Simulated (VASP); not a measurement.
# RbZn4As3 (P1) in VASP: single point with r2SCAN

Aim: the single point of RbZn4As3 with r2SCAN.

All numbers are computed with VASP 6.6.1; they aren't measurements. Logs are shortened: lines on timing, memory, paths and dates and some standing lists are left out, and cuts for length are marked.

### Step 1. The cell of the first run

The typed cell holds 8 atoms: a = 4.145 Å, b = 4.225 Å, c = 10.014 Å, α = 91.29°, β = 90.19°, γ = 89.43°.

### Step 2. Single point, r2SCAN

Input file POSCAR:

```
RbZn4As3
1.0
    4.1445365400      0.0207753100     -0.0067384500
    0.0207753100      4.2242322400     -0.0464371100
   -0.0167282600     -0.1152747100     10.0136891400
Rb Zn As
1 4 3
Direct
    0.9911070000      0.9947130000      0.4987360000
    0.0660480000      0.4270530000      0.1709730000
    0.4877750000      0.9880270000      0.1602500000
    0.9833930000      0.4753690000      0.8255890000
    0.5154760000      0.0263150000      0.8257860000
    0.4726370000      0.4777770000      0.3135230000
    0.5481950000      0.4964020000      0.7089000000
    0.0355020000      0.9621880000      0.9846410000
```

Input file INCAR.step1:

```
ALGO = Normal
EDIFF = 1E-4
ENCUT = 520
GGA = PE
ISMEAR = -5
LASPH = True
LCHARG = False
LREAL = False
LWAVE = True
NBANDS = 46
NELM = 100
PREC = Accurate
SIGMA = 0.1
```

Input file INCAR.step2:

```
ALGO = Normal
EDIFF = 1E-6
ENCUT = 520
ISIF = 2
ISMEAR = -1
ISTART = 1
LASPH = True
LCHARG = False
LMIXTAU = True
LORBIT = 11
LREAL = False
LWAVE = False
METAGGA = R2SCAN
NBANDS = 46
NELM = 100
PREC = Accurate
SIGMA = 0.1
```

Input file KPOINTS:

```
Automatic mesh
0
Gamma
  4 4 2
  0 0.5 0.5
```

Potentials or basis: VASP PAW PBE potentials, release 64 (Rb_sv, Zn, As).

Started as:

```sh
$ cat potpaw_PBE.64/Rb_sv/POTCAR potpaw_PBE.64/Zn/POTCAR potpaw_PBE.64/As/POTCAR > POTCAR
$ cp INCAR.step1 INCAR
$ mpirun -np 1 vasp_std > vasp.out
$ cp INCAR.step2 INCAR
$ mpirun -np 1 vasp_std > vasp.out
```

OUTCAR:

```text
EDIFF = 1E-6
   ENCUT = 520
   ISIF = 2
   ISMEAR = -1
   ISTART = 1
   LASPH = True
   LORBIT = 11
   LREAL = False
   METAGGA = R2SCAN
   NELM = 100
   PREC = Accurate

 ion  position               nearest neighbor table
   1  0.991  0.995  0.499-   6 3.44   6 3.46   7 3.47   6 3.50   7 3.54   6 3.57   7 3.76   7 3.78
                             2 3.81   4 3.81   5 3.83   5 3.93   3 3.97   3 3.97   4 3.98   2 4.03
   2  0.066  0.427  0.171-   6 2.21   3 2.54   8 2.68   6 2.85   3 2.96   8 2.97   3 3.05   1 3.81
                             1 4.03
   3  0.488  0.988  0.160-   2 2.54   6 2.55   8 2.57   6 2.68   8 2.88   2 2.96   2 3.05   1 3.97
                             1 3.97
   4  0.983  0.475  0.826-   7 2.15   8 2.58   7 2.62   8 2.73   5 2.73   5 2.89   5 3.01   1 3.81
                             1 3.98
   5  0.515  0.026  0.826-   7 2.33   7 2.51   8 2.57   8 2.69   4 2.73   4 2.89   4 3.01   1 3.83
                             1 3.93
   6  0.473  0.478  0.314-   2 2.21   3 2.55   3 2.68   2 2.85   1 3.44   1 3.46   1 3.50   1 3.57

   7  0.548  0.496  0.709-   4 2.15   5 2.33   5 2.51   4 2.62   1 3.47   1 3.54   1 3.76   1 3.78

   8  0.036  0.962  0.985-   3 2.57   5 2.57   4 2.58   2 2.68   5 2.69   4 2.73   3 2.88   2 2.97

  LATTYP: Found a triclinic cell.
 ALAT       =     4.2245385590
 B/A-ratio  =     2.5519914079
 C/A-ratio  =     0.9810761648
 COS(alpha) =     0.0007827212
 COS(beta)  =     0.0099478385
 COS(gamma) =     0.3709416842

  Lattice vectors:

 A1 = (   0.0207753100,   4.2242322400,  -0.0464371100)
 A2 = (   0.0040470500,   4.1089575300,   9.9672520300)
 A3 = (   4.1445365400,   0.0207753100,  -0.0067384500)

Analysis of symmetry for initial positions (statically):
=====================================================================
 Subroutine PRICEL returns:
 Original cell was already a primitive cell.

 Routine SETGRP: Setting up the symmetry group for a
 triclinic supercell.

 Subroutine GETGRP returns: Found  1 space group operations
 (whereof  1 operations were pure point group operations)
 out of a pool of  2 trial point group operations.

The static configuration has the point symmetry C_1 .

Analysis of symmetry for dynamics (positions and initial velocities):
=====================================================================
 Subroutine PRICEL returns:
 Original cell was already a primitive cell.

 Routine SETGRP: Setting up the symmetry group for a
 triclinic supercell.

 Subroutine GETGRP returns: Found  1 space group operations
 (whereof  1 operations were pure point group operations)
 out of a pool of  2 trial point group operations.

The dynamic configuration has the point symmetry C_1 .

 Subroutine INISYM returns: Found  1 space group operations
 (whereof  1 operations are pure point group operations),
 and found     1 'primitive' translations

----------------------------------------------------------------------------------------

                                     Primitive cell

  volume of cell :     175.2876

  direct lattice vectors                    reciprocal lattice vectors
     4.144536540  0.020775310 -0.006738450     0.241288062 -0.001182404  0.000389470
     0.020775310  4.224232240 -0.046437110    -0.001182404  0.236765164  0.002723597
    -0.016728260 -0.115274710 10.013689140     0.000156885  0.001097170  0.099876188

  length of vectors
     4.144594088  4.224538559 10.014366594     0.241291273  0.236783781  0.099882338

  position of ions in fractional coordinates (direct lattice)
     0.991107000  0.994713000  0.498736000
     0.066048000  0.427053000  0.170973000
     0.487775000  0.988027000  0.160250000
     0.983393000  0.475369000  0.825589000
     0.515476000  0.026315000  0.825786000
     0.472637000  0.477777000  0.313523000
     0.548195000  0.496402000  0.708900000
     0.035502000  0.962188000  0.984641000

  ion indices of the primitive-cell ions
   primitive index   ion index
                 1           1
                 2           2
                 3           3
                 4           4
                 5           5
                 6           6
                 7           7
                 8           8

----------------------------------------------------------------------------------------

 KPOINTS: Automatic mesh

Automatic generation of k-mesh.
 Grid dimensions read from file:
 generate k-points for:    4    4    2

 Generating k-lattice:

  Cartesian coordinates                     Fractional coordinates (reciprocal lattice)
     0.060322015 -0.000295601  0.000097367     0.250000000 -0.000000000 -0.000000000
    -0.000295601  0.059191291  0.000680899    -0.000000000  0.250000000  0.000000000
     0.000078443  0.000548585  0.049938094     0.000000000 -0.000000000  0.500000000

  Length of vectors
     0.060322818  0.059195945  0.049941169

  Shift w.r.t. Gamma in fractional coordinates (k-lattice)
     0.000000000  0.500000000  0.500000000

 Subroutine IBZKPT returns following result:
 ===========================================

 Found     16 irreducible k-points:

 Following reciprocal coordinates:
            Coordinates               Weight
  0.000000  0.125000  0.250000      2.000000
  0.250000  0.125000  0.250000      2.000000
  0.500000  0.125000  0.250000      2.000000
 -0.250000  0.125000  0.250000      2.000000
  0.000000  0.375000  0.250000      2.000000
  0.250000  0.375000  0.250000      2.000000
[... 8 lines left out ...]
  0.500000 -0.125000  0.250000      2.000000
 -0.250000 -0.125000  0.250000      2.000000
   k-points           NKPTS =     16   k-points in BZ     NKDIM =     16   number of bands    NBANDS=     46
   number of dos      NEDOS =    301   number of ions     NIONS =      8
   total plane-waves  NPLWV =  81920
   dimension x,y,z NGX =    32 NGY =   32 NGZ =   80
   dimension x,y,z NGXF=    64 NGYF=   64 NGZF=  160
   ions per type =               1   4   3
   NGX,Y,Z   is equivalent  to a cutoff of  12.84, 12.59, 13.28 a.u.
   NGXF,Y,Z  is equivalent  to a cutoff of  25.67, 25.19, 26.56 a.u.
 SYSTEM =  unknown system
   PREC   = accura    normal or accurate (medium, high low for compatibility)
   ISTART =      1    job   : 0-new  1-cont  2-samecut
   ICHARG =      0    charge: 1-file 2-atom 10-const
   ISPIN  =      1    spin polarized calculation?
   LNONCOLLINEAR =      F non collinear calculations
   LSORBIT =      F    spin-orbit coupling
   LASPH  =      T    aspherical Exc in radial PAW
   ENCUT  =  520.0 eV  38.22 Ry    6.18 a.u.   7.71  7.85 18.62*2*pi/ulx,y,z
   NELM   =    100;   NELMIN=  2; NELMDL=  0     # of ELM steps
   EDIFF  = 0.1E-05   stopping-criterion for ELM
   LREAL  =      F    real-space projection
   EDIFFG = 0.1E-04   stopping-criterion for IOM
   NSW    =      0    number of steps for IOM
   IBRION =     -1    ionic relax: 0-MD 1-quasi-New 2-CG
   NFREE  =      0    steps in history (QN), initial steepest desc. (CG)
   ISIF   =      2    stress and relaxation
   ISYM   =      2    0-nonsym 1-usesym 2-fastsym
   POTIM  = 0.5000    time-step for ionic-motion
   TEBEG  =    0.0;   TEEND  =   0.0 temperature during run
   PSTRESS=    0.0 pullay stress
   NELECT =      72.0000    total number of electrons
   NUPDOWN=      -1.0000    fix difference up-down
   EMIN   =  10.00;   EMAX   =-10.00  energy-range for DOS
   EFERMI =   0.00;   METHOD = LEGACY
   ISMEAR =    -1;   SIGMA  =   0.10  broadening in eV -4-tet -1-fermi 0-gaus
   EFERMI_NEDOS =   21; number of points for ismear=-14 and -15
   IALGO  =     38    algorithm
   IMIX   =      4    mixing-type and parameters
     AMIX     =   0.40;   BMIX     =  1.00
     AMIX_MAG =   1.60;   BMIX_MAG =  1.00
  volume/ion in A,a.u.               =      21.91       147.86
  Fermi-wavevector in a.u.,A,eV,Ry     =   1.216939  2.299680 20.149403  1.480939
  Thomas-Fermi vector in A             =   2.352276
   LORBIT       =     11    0 simple, 1 ext, 2 COOP (PROOUT), +10 PAW based schemes
   METAGGA = R2SCAN    functional components
   LHFCALC =     F    Hartree Fock is set to
   AEXX    =    0.0000 exact exchange contribution
   IVDW    =     0    specifies the selected vdW correction
   LEPSILON=     F    determine dielectric tensor
   LRPA    =     F    only Hartree local field effects (RPA)
 non-spin polarized calculation
  energy-cutoff  :      520.00
  volume of cell :      175.29
 maximum number of plane-waves:      4732
 NGX is ok and might be reduce to    32
   NGX = 15   NGY = 15   NGZ = 37

 number of electron      71.9999981 magnetization

 Free energy of the ion-electron system (eV)
  ---------------------------------------------------
  ext. energy  EPLUGINS =         0.00000000
  ---------------------------------------------------
  free energy    TOTEN  =       -95.47047621 eV

  energy without entropy =      -95.46867356  energy(sigma->0) =      -95.46957489

 E-fermi :   3.0634     XC(G=0): -10.2151

 val. band max:        2.5533554154   @ k =  -0.0000  -0.1250   0.2500
 cond. band min:       3.5957563638   @ k =   0.0000   0.1250   0.2500
 fundamental gap:      1.0424009485
 Fermi energy:         3.0634495094

 k-point     1 :       0.0000    0.1250    0.2500
  band No.  band energies     occupation
      1     -25.5520      2.00000
      2     -10.2895      2.00000
      3      -9.6588      2.00000
      4      -9.1719      2.00000
      5      -9.0151      2.00000
      6      -8.9358      2.00000
[... 38 lines left out ...]
     45       8.1584      0.00000
     46       8.2894      0.00000
[... 694 lines left out ...]
      6      -8.8719      2.00000
[... 38 lines left out ...]
     45       8.0098      0.00000
     46       8.1444      0.00000

------------------------ aborting loop because EDIFF is reached ----------------------------------------

  FORCE on cell =-STRESS in cart. coord.  units (eV):
  Direction    XX          YY          ZZ          XY          YZ          ZX
  --------------------------------------------------------------------------------------
  -------------------------------------------------------------------------------------
  Total        7.5473020     -0.2668866      3.9717415     -0.4499285      0.0911158      5.8005828
  in kB       68.9844517     -2.4394184     36.3028288     -4.1124721      0.8328239     53.0189492
  external PRESSURE =      34.2826207 kB  Pullay stress =       0.0000000 kB

 VOLUME and BASIS-vectors are now :
 -----------------------------------------------------------------------------
  energy-cutoff  :      520.00
  volume of cell :      175.29
      direct lattice vectors                 reciprocal lattice vectors
     4.144536540  0.020775310 -0.006738450     0.241288062 -0.001182404  0.000389470
     0.020775310  4.224232240 -0.046437110    -0.001182404  0.236765164  0.002723597
    -0.016728260 -0.115274710 10.013689140     0.000156885  0.001097170  0.099876188

 POSITION                                       TOTAL-FORCE (eV/Angst)
 -----------------------------------------------------------------------------------
      4.12000      4.16500      4.94132         0.038959     -0.106317      0.033399
      0.27975      1.78563      1.69179        -2.328339      0.250303     -1.301064
      2.03945      4.16532      1.55553         0.571987     -0.591261      0.092033
      4.07177      1.93333      8.23849         2.825582     -0.104439      1.931623
      2.12314      0.02668      8.26447        -0.261571     -0.869390      0.783556
      1.96354      1.99192      3.11415         2.051954      0.433424      0.032206
      2.27047      2.02659      7.07196        -2.702599      0.830909     -2.422516
      0.15066      3.95174      9.81497        -0.195973      0.156771      0.850763
 -----------------------------------------------------------------------------------
    total drift:                               -0.006537      0.025475      0.017806

  FREE ENERGIE OF THE ION-ELECTRON SYSTEM (eV)
  ---------------------------------------------------
  free  energy   TOTEN  =       -95.4704762088 eV

  energy  without entropy=      -95.4686735617  energy(sigma->0) =      -95.46957489

 total charge

# of ion       s       p       d       tot
------------------------------------------
    1        1.945   5.401   0.033   7.379
    2        0.578   0.432   9.782  10.791
    3        0.533   0.397   9.774  10.705
    4        0.582   0.499   9.795  10.875
    5        0.555   0.462   9.787  10.804
    6        1.239   1.588   0.027   2.855
    7        1.218   1.694   0.038   2.950
    8        1.212   1.597   0.029   2.838
--------------------------------------------------
tot          7.863  12.069  39.264  59.196
```

It took 7.7 min on 1 thread of Intel Xeon Platinum 8259CL at 2.50GHz (Skylake/Cascade Lake), shared host; peak memory 0.36 GiB.

Results:

```yaml
Free_energy: -95.4705 eV
Pressure: 3.4 GPa
Largest_force: 3.723 eV/Å
Band_gap_on_the_k_mesh: 1.04 eV (least direct gap 1.08 eV)
Valence_electrons_inside_the_program's_atomic_spheres: Rb 7.38; Zn 10.79, 10.71, 10.88, 10.80; As 2.85, 2.95, 2.84
```

Forces on the atoms (eV/Å):
```
Rb   0.039 -0.106  0.033
Zn  -2.328  0.250 -1.301
Zn   0.572 -0.591  0.092
Zn   2.826 -0.104  1.932
Zn  -0.262 -0.869  0.784
As   2.052  0.433  0.032
As  -2.703  0.831 -2.423
As  -0.196  0.157  0.851
```

Caveat: the stress differs between the axes, so the cell is off its rest shape; the PAW data sets were made with another functional, which shifts forces and pressure a little. A k mesh can miss the band edges.
